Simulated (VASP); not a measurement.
Output of a VASP run:

OSZICAR:
```
       N       E                     dE             d eps       ncg     rms          rms(c)
DAV:   1     0.144728333845E+03    0.14473E+03   -0.10672E+04  2496   0.163E+03
DAV:   2    -0.182202205864E+02   -0.16295E+03   -0.15430E+03  2892   0.391E+02
DAV:   3    -0.255368548693E+02   -0.73166E+01   -0.72105E+01  3424   0.787E+01
DAV:   4    -0.258421058101E+02   -0.30525E+00   -0.30509E+00  3384   0.146E+01
DAV:   5    -0.258483916585E+02   -0.62858E-02   -0.62853E-02  3400   0.190E+00    0.243E+01
DAV:   6    -0.225611604194E+02    0.32872E+01   -0.17511E+01  2904   0.339E+01    0.106E+01
DAV:   7    -0.224475729437E+02    0.11359E+00   -0.10793E+00  3256   0.863E+00    0.710E+00
DAV:   8    -0.224191989442E+02    0.28374E-01   -0.17547E-01  2876   0.388E+00    0.888E-01
DAV:   9    -0.224157272247E+02    0.34717E-02   -0.37131E-02  3248   0.133E+00    0.387E-01
DAV:  10    -0.224154913674E+02    0.23586E-03   -0.35213E-03  2840   0.688E-01    0.219E-01
DAV:  11    -0.224154627938E+02    0.28574E-04   -0.26183E-04  2776   0.205E-01    0.498E-02
DAV:  12    -0.224154585607E+02    0.42331E-05   -0.89921E-06  3348   0.346E-02    0.394E-03
DAV:  13    -0.224154585198E+02    0.40900E-07   -0.44247E-07  1712   0.869E-03
   1 F= -.22415459E+02 E0= -.22415112E+02  d E =-.224155E+02
```

### OUTCAR
```
------------------------ aborting loop because EDIFF is reached ----------------------------------------
  FORCE on cell =-STRESS in cart. coord.  units (eV):
  Direction    XX          YY          ZZ          XY          YZ          ZX
  --------------------------------------------------------------------------------------
  Total        0.0032839      0.0032839      0.0032839     -0.0000000     -0.0000000     -0.0000000
  in kB        0.2266304      0.2266304      0.2266304     -0.0000000     -0.0000000     -0.0000000
  external PRESSURE =       0.2266304 kB  Pullay stress =       0.0000000 kB
  volume of cell :       23.22
      direct lattice vectors                 reciprocal lattice vectors
     0.000000000  2.264207412  2.264207412    -0.220827826  0.220827826  0.220827826
     2.264207412  0.000000000  2.264207412     0.220827826 -0.220827826  0.220827826
     2.264207412  2.264207412  0.000000000     0.220827826  0.220827826 -0.220827826
  FREE ENERGIE OF THE ION-ELECTRON SYSTEM (eV)
  ---------------------------------------------------
  free  energy   TOTEN  =       -22.4154585198 eV

  energy  without entropy=      -22.4144194078  energy(sigma->0) =      -22.41511215

 reached required accuracy - stopping structural energy minimisation
```
(Selected blocks of OUTCAR.)

**POSCAR**
```
ZrN
1
    0.0000000000     2.2642074123     2.2642074123
    2.2642074123     0.0000000000     2.2642074123
    2.2642074123     2.2642074123     0.0000000000
Zr N
1 1
Direct
  0.0000000000   0.0000000000   0.0000000000
  0.5000000000   0.5000000000   0.5000000000
```

Task: Reconstruct the remaining input files.

Result: One answer among several that fit: the input of the run itself, LDA (Ceperley-Alder, Perdew-Zunger), plane waves, VASP's LDA PAW potentials (set 64).

INCAR:
```
ALGO = Normal
EDIFF = 1E-6
EDIFFG = -0.02
ENCUT = 620
IBRION = 2
ISIF = 3
ISMEAR = 1
LASPH = .TRUE.
LCHARG = .FALSE.
LMAXMIX = 4
LREAL = .FALSE.
LWAVE = .FALSE.
NELM = 100
NSW = 40
PREC = Accurate
SIGMA = 0.1
SYSTEM = ZrN
```

File KPOINTS:
```
Regular mesh
0
Gamma
14 14 14
0 0 0
```

POTCAR, in this order: Zr_sv N (LDA.64 set). Program: vasp_std.

The compound is ZrN in the rock salt structure. It was relaxed first. The electron count is odd and the run is not spin-polarised, which forces a metal.
